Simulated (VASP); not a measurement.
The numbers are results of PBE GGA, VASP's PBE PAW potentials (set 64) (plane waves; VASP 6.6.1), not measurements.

VASP input:

### KPOINTS
```
Regular mesh
0
gamma
 1 1 1
```

**POSCAR**
```
Ga36N35O
1
    9.7351913568     0.0000000000     0.0000000000
   -4.8675956784     8.4309217911     0.0000000000
    0.0000000000     0.0000000000    10.5595626730
Ga N O
36 35 1
Direct
  0.2222220000   0.1111110000   0.2495400000
  0.1111110000   0.2222220000   0.4995400000
  0.2222220000   0.1111110000   0.7495400000
  0.1111110000   0.2222220000   0.9995400000
  0.2222220000   0.4444440000   0.2495400000
  0.1111110000   0.5555560000   0.4995400000
  0.2222220000   0.4444440000   0.7495400000
  0.1111110000   0.5555560000   0.9995400000
  0.2222220000   0.7777780000   0.2495400000
  0.1111110000   0.8888890000   0.4995400000
  0.2222220000   0.7777780000   0.7495400000
  0.1111110000   0.8888890000   0.9995400000
  0.5555560000   0.1111110000   0.2495400000
  0.4425980000   0.2171350000   0.4990360000
  0.5555560000   0.1111110000   0.7495400000
  0.4444440000   0.2222220000   0.9995400000
  0.5549350000   0.4401000000   0.2492630000
  0.4419700000   0.5563130000   0.5020260000
  0.5555560000   0.4444440000   0.7495400000
  0.4444440000   0.5555560000   0.9995400000
  0.5555560000   0.7777780000   0.2495400000
  0.4444440000   0.8888890000   0.4995400000
  0.5555560000   0.7777780000   0.7495400000
  0.4444440000   0.8888890000   0.9995400000
  0.8888890000   0.1111110000   0.2495400000
  0.7777780000   0.2222220000   0.4995400000
  0.8888890000   0.1111110000   0.7495400000
  0.7777780000   0.2222220000   0.9995400000
  0.8888890000   0.4444440000   0.2495400000
  0.7750340000   0.5531680000   0.5004400000
  0.8888890000   0.4444440000   0.7495400000
  0.7777780000   0.5555560000   0.9995400000
  0.8888890000   0.7777780000   0.2495400000
  0.7777780000   0.8888890000   0.4995400000
  0.8888890000   0.7777780000   0.7495400000
  0.7777780000   0.8888890000   0.9995400000
  0.2225100000   0.1071680000   0.4337880000
  0.1111110000   0.2222220000   0.1879600000
  0.2222220000   0.1111110000   0.9379600000
  0.1111110000   0.2222220000   0.6879600000
  0.2236510000   0.4412740000   0.4394150000
  0.1111110000   0.5555560000   0.1879600000
  0.2222220000   0.4444440000   0.9379600000
  0.1111110000   0.5555560000   0.6879600000
  0.2222220000   0.7777780000   0.4379600000
  0.1111110000   0.8888890000   0.1879600000
  0.2222220000   0.7777780000   0.9379600000
  0.1111110000   0.8888890000   0.6879600000
  0.5609610000   0.1151450000   0.4369800000
  0.4410370000   0.2182430000   0.1844060000
  0.5555560000   0.1111110000   0.9379600000
  0.4483740000   0.2269460000   0.6910150000
  0.4454860000   0.5580620000   0.1880180000
  0.5555560000   0.4444440000   0.9379600000
  0.4403490000   0.5532310000   0.6887650000
  0.5527410000   0.7817020000   0.4400970000
  0.4444440000   0.8888890000   0.1879600000
  0.5555560000   0.7777780000   0.9379600000
  0.4444440000   0.8888890000   0.6879600000
  0.8888890000   0.1111110000   0.4379600000
  0.7777780000   0.2222220000   0.1879600000
  0.8888890000   0.1111110000   0.9379600000
  0.7777780000   0.2222220000   0.6879600000
  0.8851120000   0.4405200000   0.4340420000
  0.7796500000   0.5503200000   0.1908680000
  0.8888890000   0.4444440000   0.9379600000
  0.7745950000   0.5546340000   0.6920670000
  0.8876600000   0.7828120000   0.4414630000
  0.7777780000   0.8888890000   0.1879600000
  0.8888890000   0.7777780000   0.9379600000
  0.7777780000   0.8888890000   0.6879600000
  0.5576360000   0.4475670000   0.4384490000
```

### INCAR
```
! general
SYSTEM   =  Ga36N35O
PREC     =  Normal
ENCUT    =  400
LREAL    =  Auto
LASPH    =  .TRUE.
ISYM     =  0
NELECT   =  288.0

! electronic loop
EDIFF    =  1E-5
NELM     =  100
NELMIN   =  4
ALGO     =  Fast
LMAXMIX  =  4

! smearing
ISMEAR   =  0
SIGMA    =  0.05

! functional
GGA      =  PE

! ions
IBRION   =  2
NSW      =  60
ISIF     =  2
EDIFFG   =  -0.03

! output
LWAVE    =  .TRUE.
LCHARG   =  .FALSE.
```

POTCAR, in this order: Ga N O (PBE.64 set). Program: vasp_gam.

The run wrote:

### OUTCAR
```
 ion  position               nearest neighbor table
   1  0.222  0.111  0.250-  37 1.95  50 1.97  46 1.98  38 1.98  17 3.22  14 3.22  10 3.24  12 3.24
                            16 3.24   4 3.24   2 3.24   5 3.25   9 3.25  33 3.25  25 3.25  13 3.25
   2  0.111  0.222  0.500-  41 1.95  60 1.98  40 1.99  37 2.03  18 3.24   7 3.24   5 3.24   3 3.24
                             1 3.24  25 3.24  27 3.24  10 3.25  34 3.25  26 3.25   6 3.25  14 3.25
   3  0.222  0.111  0.750-  48 1.98  40 1.98  39 1.99  52 2.00  14 3.23  12 3.24  10 3.24  16 3.24
                             2 3.24   4 3.24   7 3.25  11 3.25  35 3.25  27 3.25  19 3.25  15 3.25
   4  0.111  0.222  1.000-  43 1.98  39 1.98  62 1.98  38 1.99   5 3.24   7 3.24   1 3.24   3 3.24
                            25 3.24  27 3.24  12 3.25  36 3.25  16 3.25  28 3.25  20 3.25   8 3.25
   5  0.222  0.444  0.250-  38 1.98  42 1.98  53 1.99  41 2.01   2 3.24   4 3.24  20 3.24   8 3.24
                             6 3.24   1 3.25  25 3.25  29 3.25   9 3.25  21 3.25  18 3.25  17 3.26
   6  0.111  0.556  0.500-  45 1.98  44 1.99  41 2.01  64 2.03  18 3.22  11 3.24   9 3.24  29 3.24
                            31 3.24   7 3.24   5 3.24  10 3.25  22 3.25  26 3.25   2 3.25  30 3.26
   7  0.222  0.444  0.750-  55 1.95  40 1.98  44 1.98  43 1.99  18 3.20   4 3.24   2 3.24  20 3.24
                             6 3.24   8 3.24   3 3.25  27 3.25  31 3.25  11 3.25  23 3.25  19 3.25
   8  0.111  0.556  1.000-  47 1.98  66 1.98  43 1.98  42 1.99   9 3.24  11 3.24  29 3.24  31 3.24
                             5 3.24   7 3.24  12 3.25  24 3.25  20 3.25  32 3.25  28 3.25   4 3.25
   9  0.222  0.778  0.250-  42 1.98  57 1.98  46 1.98  45 1.99   6 3.24   8 3.24  22 3.24  24 3.24
                            10 3.24  12 3.24   1 3.25  33 3.25  29 3.25  13 3.25   5 3.25  21 3.25
  10  0.111  0.889  0.500-  37 1.97  68 1.98  45 1.98  48 1.99  14 3.21   3 3.24   1 3.24  11 3.24
                             9 3.24  33 3.24  35 3.24   6 3.25   2 3.25  22 3.25  34 3.25  30 3.27
  11  0.222  0.778  0.750-  44 1.98  59 1.98  48 1.98  47 1.99   6 3.24   8 3.24  22 3.24  24 3.24
                            10 3.24  12 3.24   3 3.25  35 3.25  31 3.25  15 3.25   7 3.25  23 3.25
  12  0.111  0.889  1.000-  39 1.98  47 1.98  70 1.98  46 1.99   1 3.24   3 3.24   9 3.24  11 3.24
                            33 3.24  35 3.24   8 3.25  16 3.25  32 3.25   4 3.25  24 3.25  36 3.25
...
```

### OSZICAR
```
...
RMM:   5    -0.436007777595E+03   -0.74630E-04   -0.19115E-03   416   0.800E-02    0.403E-02
RMM:   6    -0.436007779013E+03   -0.14183E-05   -0.35718E-04   374   0.360E-02    0.211E-02
RMM:   7    -0.436007780170E+03   -0.11564E-05   -0.65524E-05   335   0.167E-02
   4 F= -.43600778E+03 E0= -.43600778E+03  d E =-.438200E-01
       N       E                     dE             d eps       ncg     rms          rms(c)
DAV:   1    -0.436008350239E+03   -0.57123E-03   -0.13659E-01   444   0.937E-01    0.766E-02
RMM:   2    -0.436008546526E+03   -0.19629E-03   -0.27883E-03   366   0.115E-01    0.377E-02
RMM:   3    -0.436008541424E+03    0.51025E-05   -0.35402E-04   383   0.394E-02    0.252E-02
RMM:   4    -0.436008524186E+03    0.17238E-04   -0.10104E-04   356   0.203E-02    0.757E-03
RMM:   5    -0.436008524711E+03   -0.52457E-06   -0.19262E-05   229   0.877E-03
   5 F= -.43600852E+03 E0= -.43600852E+03  d E =-.445645E-01
       N       E                     dE             d eps       ncg     rms          rms(c)
DAV:   1    -0.436015249737E+03   -0.67256E-02   -0.11826E+00   390   0.276E+00    0.214E-01
RMM:   2    -0.436016843969E+03   -0.15942E-02   -0.22208E-02   366   0.325E-01    0.959E-02
RMM:   3    -0.436016918629E+03   -0.74659E-04   -0.31591E-03   392   0.118E-01    0.681E-02
RMM:   4    -0.436016817606E+03    0.10102E-03   -0.63990E-04   366   0.540E-02    0.223E-02
RMM:   5    -0.436016825997E+03   -0.83913E-05   -0.17032E-04   400   0.251E-02    0.122E-02
RMM:   6    -0.436016826584E+03   -0.58736E-06   -0.41534E-05   276   0.122E-02
   6 F= -.43601683E+03 E0= -.43601683E+03  d E =-.830187E-02
       N       E                     dE             d eps       ncg     rms          rms(c)
DAV:   1    -0.436017134007E+03   -0.30801E-03   -0.19727E-01   417   0.113E+00    0.880E-02
RMM:   2    -0.436017405567E+03   -0.27156E-03   -0.37056E-03   366   0.133E-01    0.392E-02
RMM:   3    -0.436017422367E+03   -0.16799E-04   -0.54836E-04   396   0.487E-02    0.280E-02
RMM:   4    -0.436017406548E+03    0.15819E-04   -0.10575E-04   360   0.221E-02    0.922E-03
RMM:   5    -0.436017407583E+03   -0.10346E-05   -0.24301E-05   239   0.102E-02
   7 F= -.43601741E+03 E0= -.43601741E+03  d E =-.888287E-02
       N       E                     dE             d eps       ncg     rms          rms(c)
DAV:   1    -0.436020154262E+03   -0.27477E-02   -0.79983E-01   366   0.229E+00    0.164E-01
RMM:   2    -0.436021151417E+03   -0.99715E-03   -0.14184E-02   366   0.267E-01    0.775E-02
RMM:   3    -0.436021236916E+03   -0.85500E-04   -0.23280E-03   404   0.993E-02    0.571E-02
RMM:   4    -0.436021164934E+03    0.71982E-04   -0.40335E-04   367   0.441E-02    0.179E-02
RMM:   5    -0.436021167237E+03   -0.23034E-05   -0.10483E-04   372   0.207E-02    0.105E-02
RMM:   6    -0.436021167361E+03   -0.12342E-06   -0.41455E-05   272   0.113E-02
   8 F= -.43602117E+03 E0= -.43602117E+03  d E =-.375978E-02
       N       E                     dE             d eps       ncg     rms          rms(c)
DAV:   1    -0.436021190124E+03   -0.22886E-04   -0.11983E-02   435   0.280E-01    0.203E-02
RMM:   2    -0.436021205652E+03   -0.15529E-04   -0.20663E-04   366   0.321E-02    0.951E-03
RMM:   3    -0.436021207455E+03   -0.18022E-05   -0.34521E-05   268   0.123E-02    0.652E-03
RMM:   4    -0.436021206941E+03    0.51365E-06   -0.67416E-06   221   0.560E-03
   9 F= -.43602121E+03 E0= -.43602121E+03  d E =-.379936E-02
       N       E                     dE             d eps       ncg     rms          rms(c)
DAV:   1    -0.436022313510E+03   -0.11061E-02   -0.51058E-01   366   0.183E+00    0.126E-01
RMM:   2    -0.436023038451E+03   -0.72494E-03   -0.89164E-03   366   0.205E-01    0.535E-02
RMM:   3    -0.436023110393E+03   -0.71942E-04   -0.13942E-03   399   0.764E-02    0.397E-02
RMM:   4    -0.436023072365E+03    0.38027E-04   -0.22013E-04   368   0.329E-02    0.118E-02
RMM:   5    -0.436023074982E+03   -0.26169E-05   -0.56543E-05   303   0.153E-02
  10 F= -.43602307E+03 E0= -.43602307E+03  d E =-.186804E-02
       N       E                     dE             d eps       ncg     rms          rms(c)
DAV:   1    -0.436023095841E+03   -0.23475E-04   -0.96371E-03   444   0.251E-01    0.182E-02
RMM:   2    -0.436023111760E+03   -0.15919E-04   -0.19020E-04   365   0.304E-02    0.852E-03
RMM:   3    -0.436023113205E+03   -0.14449E-05   -0.28870E-05   256   0.116E-02    0.619E-03
RMM:   4    -0.436023112692E+03    0.51253E-06   -0.61396E-06   219   0.534E-03
  11 F= -.43602311E+03 E0= -.43602311E+03  d E =-.190575E-02
       N       E                     dE             d eps       ncg     rms          rms(c)
DAV:   1    -0.436023440643E+03   -0.32744E-03   -0.26723E-01   384   0.132E+00    0.968E-02
RMM:   2    -0.436023836566E+03   -0.39592E-03   -0.51282E-03   366   0.157E-01    0.426E-02
RMM:   3    -0.436023869009E+03   -0.32443E-04   -0.79455E-04   403   0.574E-02    0.319E-02
RMM:   4    -0.436023844247E+03    0.24762E-04   -0.13667E-04   366   0.257E-02    0.942E-03
RMM:   5    -0.436023844861E+03   -0.61421E-06   -0.30863E-05   246   0.117E-02
  12 F= -.43602384E+03 E0= -.43602384E+03  d E =-.732169E-03
       N       E                     dE             d eps       ncg     rms          rms(c)
DAV:   1    -0.436023852127E+03   -0.78797E-05   -0.24141E-03   444   0.126E-01    0.905E-03
RMM:   2    -0.436023854537E+03   -0.24107E-05   -0.39402E-05   262   0.137E-02    0.388E-03
RMM:   3    -0.436023854466E+03    0.71102E-07   -0.47856E-06   215   0.509E-03    0.238E-03
RMM:   4    -0.436023854292E+03    0.17463E-06   -0.88991E-07   145   0.224E-03
  13 F= -.43602385E+03 E0= -.43602385E+03  d E =-.741600E-03
       N       E                     dE             d eps       ncg     rms          rms(c)
DAV:   1    -0.436023875654E+03   -0.21187E-04   -0.11745E-01   384   0.878E-01    0.630E-02
RMM:   2    -0.436024045197E+03   -0.16954E-03   -0.21412E-03   366   0.102E-01    0.279E-02
RMM:   3    -0.436024062490E+03   -0.17292E-04   -0.33425E-04   404   0.376E-02    0.203E-02
RMM:   4    -0.436024053609E+03    0.88811E-05   -0.50470E-05   334   0.160E-02
  14 F= -.43602405E+03 E0= -.43602405E+03  d E =-.199317E-03
       N       E                     dE             d eps       ncg     rms          rms(c)
DAV:   1    -0.436024087606E+03   -0.25116E-04   -0.12466E-02   390   0.286E-01    0.199E-02
RMM:   2    -0.436024104830E+03   -0.17224E-04   -0.21988E-04   365   0.326E-02    0.867E-03
RMM:   3    -0.436024105614E+03   -0.78369E-06   -0.26963E-05   254   0.115E-02    0.576E-03
RMM:   4    -0.436024104868E+03    0.74585E-06   -0.49929E-06   209   0.503E-03
  15 F= -.43602410E+03 E0= -.43602410E+03  d E =-.250576E-03
       N       E                     dE             d eps       ncg     rms          rms(c)
DAV:   1    -0.436023936143E+03    0.16947E-03   -0.86091E-02   366   0.749E-01    0.564E-02
RMM:   2    -0.436024056650E+03   -0.12051E-03   -0.15848E-03   366   0.884E-02    0.258E-02
RMM:   3    -0.436024067967E+03   -0.11317E-04   -0.25389E-04   403   0.325E-02    0.182E-02
RMM:   4    -0.436024061172E+03    0.67952E-05   -0.40490E-05   285   0.141E-02
  16 F= -.43602406E+03 E0= -.43602406E+03  d E =0.436958E-04
       N       E                     dE             d eps       ncg     rms          rms(c)
DAV:   1    -0.436024169286E+03   -0.10132E-03   -0.29557E-02   372   0.439E-01    0.321E-02
RMM:   2    -0.436024209316E+03   -0.40030E-04   -0.52670E-04   366   0.509E-02    0.146E-02
RMM:   3    -0.436024211723E+03   -0.24063E-05   -0.75170E-05   315   0.183E-02    0.964E-03
RMM:   4    -0.436024209630E+03    0.20930E-05   -0.13582E-05   222   0.805E-03
  17 F= -.43602421E+03 E0= -.43602421E+03  d E =-.104762E-03
```

### OUTCAR
```
------------------------ aborting loop because EDIFF is reached ----------------------------------------
  FORCE on cell =-STRESS in cart. coord.  units (eV):
  Direction    XX          YY          ZZ          XY          YZ          ZX
  --------------------------------------------------------------------------------------
  Total      -17.1796726    -17.3824672    -28.7411091     -0.1420900     -0.0059698     -0.0293837
  in kB      -31.7584998    -32.1333879    -53.1310772     -0.2626688     -0.0110359     -0.0543190
  external PRESSURE =     -39.0076550 kB  Pullay stress =       0.0000000 kB
  volume of cell :      866.69
      direct lattice vectors                 reciprocal lattice vectors
     9.735191357  0.000000000  0.000000000     0.102720117  0.059305496  0.000000000
    -4.867595678  8.430921791  0.000000000     0.000000000  0.118610992  0.000000000
     0.000000000  0.000000000 10.559562673     0.000000000  0.000000000  0.094700892
  FREE ENERGIE OF THE ION-ELECTRON SYSTEM (eV)
  ---------------------------------------------------
  free  energy   TOTEN  =      -436.0242096296 eV

  energy  without entropy=     -436.0242096296  energy(sigma->0) =     -436.02420963

 reached required accuracy - stopping structural energy minimisation
```
(Selected blocks of OUTCAR.)

CONTCAR:
```
Ga36N35O
   1.00000000000000
     9.7351913567999997    0.0000000000000000    0.0000000000000000
    -4.8675956783999998    8.4309217910999994    0.0000000000000000
     0.0000000000000000    0.0000000000000000   10.5595626730000003
  Ga              N               O
    36    35     1
Direct
     0.2210435153560368    0.1101952191227073    0.2489376478339242
     0.1100414565156279    0.2216125303154964    0.5004200678527292
     0.2212773262498191    0.1106575485285941    0.7502539762828951
     0.1109302187770888    0.2219510817357367    0.9995886613374069
     0.2210578372354723    0.4433952101137618    0.2489119219720804
     0.1110033752018548    0.5557033215725269    0.4997736655955349
     0.2211352992884580    0.4437480626719051    0.7503110275630303
     0.1112274813984479    0.5557232394282779    0.9995027780314369
     0.2220413979108406    0.7773723170058396    0.2493239020211264
     0.1108983160229624    0.8885532778157548    0.4996286659191001
     0.2220808889153447    0.7777822928680183    0.7499304487502908
     0.1111116131101966    0.8885803082818425    0.9995454012961228
     0.5562663072967546    0.1104757839478901    0.2489119958128003
     0.4396796670731477    0.2129383508457997    0.5020814128235367
     0.5561859814880924    0.1110227523103681    0.7502866582623968
     0.4440953600127857    0.2215260824491830    0.9994039348105612
     0.5554315071123658    0.4441642264499938    0.2412747811961398
     0.4396115185624924    0.5601381907253538    0.5022233859979869
     0.5552953165640162    0.4444669269129204    0.7508004338382704
     0.4440751804181787    0.5556742348876295    0.9993965795341534
     0.5560941590017823    0.7786240576381662    0.2489247901435235
     0.4439804774406393    0.8887061879001446    0.4996831838622949
     0.5558543553768653    0.7786867160721531    0.7503904940412738
     0.4440837956007884    0.8887137918201936    0.9995006704536786
     0.8888925886659784    0.1107602374057185    0.2492552226807966
     0.7782068083976795    0.2216574334589615    0.5004066767156583
     0.8888522300774160    0.1111424571551777    0.7502907099144088
     0.7779213513804046    0.2220000094473809    0.9995616450824352
     0.8892435940458885    0.4434110855110551    0.2489296961036214
     0.7863594040421000    0.5597430151044112    0.5021428098643422
     0.8890134482365967    0.4439291575061622    0.7503880919986642
     0.7781920291730586    0.5556221196565612    0.9994084304021996
     0.8890077286765147    0.7784091563150807    0.2489702568053183
     0.7779831076882915    0.8896629303281138    0.5005853954723058
     0.8888388017916280    0.7785278928581253    0.7503234953965998
     0.7777879416011799    0.8889650526719030    0.9995192334845274
     0.2224616246485440    0.1119432252814123    0.4375606722644153
     0.1110516056462730    0.2218028372321350    0.1879561772240072
     0.2223775374023935    0.1109778603848494    0.9382261015569957
     0.1110347461849948    0.2221047797551831    0.6881777389054952
     0.2224309096341620    0.4437109726318281    0.4375491720860599
     0.1110938714855360    0.5552468193930790    0.1880367751875155
     0.2223386009189477    0.4444163710279561    0.9382782375819507
     0.1109196192043094    0.5554438093088854    0.6877681899064630
     0.2220134308115651    0.7776792555766691    0.4377986557415082
     0.1108972457411471    0.8883934130133515    0.1880883201090292
     0.2221468888232349    0.7776793041203712    0.9379816374974408
     0.1107617735138182    0.8887621520328000    0.6876999858224176
     0.5561336454773088    0.1121334765489142    0.4375576377571833
     0.4444175848906741    0.2219640732758904    0.1894664979488713
     0.5554930647795725    0.1111890850827886    0.9382410153477990
     0.4447906498647333    0.2231522471801031    0.6875078697286903
     0.4443786625653947    0.5552623063842466    0.1894031435536241
     0.5554318430033638    0.4442959576846991    0.9388135911240901
     0.4446347513235020    0.5552296116004105    0.6876322357358372
     0.5559669432103376    0.7773085289264617    0.4375664482276224
     0.4442439878113556    0.8886288953225043    0.1880858299319564
     0.5552733282570720    0.7774731306425241    0.9383096621277733
     0.4443608950630923    0.8890600631886822    0.6877331939087556
     0.8887536673642169    0.1108893951421930    0.4376830591975244
     0.7778158513723007    0.2218651570165334    0.1879651676501609
     0.8889286537087598    0.1110213469089873    0.9381624686274376
     0.7778292772281186    0.2222966782724582    0.6881690290378542
     0.8875924725428576    0.4436761224080248    0.4375289962027756
     0.7775606721731803    0.5550831899613411    0.1893960451038899
     0.8887781022007692    0.4444503557041016    0.9383213698461332
     0.7765971279643048    0.5549947583522978    0.6875667510868031
     0.8874146948424770    0.7770638702536008    0.4375661774940647
     0.7776710065918471    0.8886579237676469    0.1879177546831534
     0.8886855570902900    0.7773990971189036    0.9382535691052241
     0.7775257040218022    0.8889132453388917    0.6883320903633922
     0.5552476169309409    0.4443724253203549    0.4374085831729311
```

At this cut-off the stress carries a Pulay error, which pulls relaxed volumes low. The cell is charged, with a uniform compensating background. The supercell is sampled at Γ alone, which is coarse: total energies, pressure and levels can be off, energies of defects by several tenths of an eV.

The cell is a supercell of wurtzite GaN, the stable phase, with one N replaced by O, charge +1. Only the atoms were relaxed: the lattice was held fixed, so the stress is left in. The run is not spin-polarised, so no state with unpaired spins was tried.
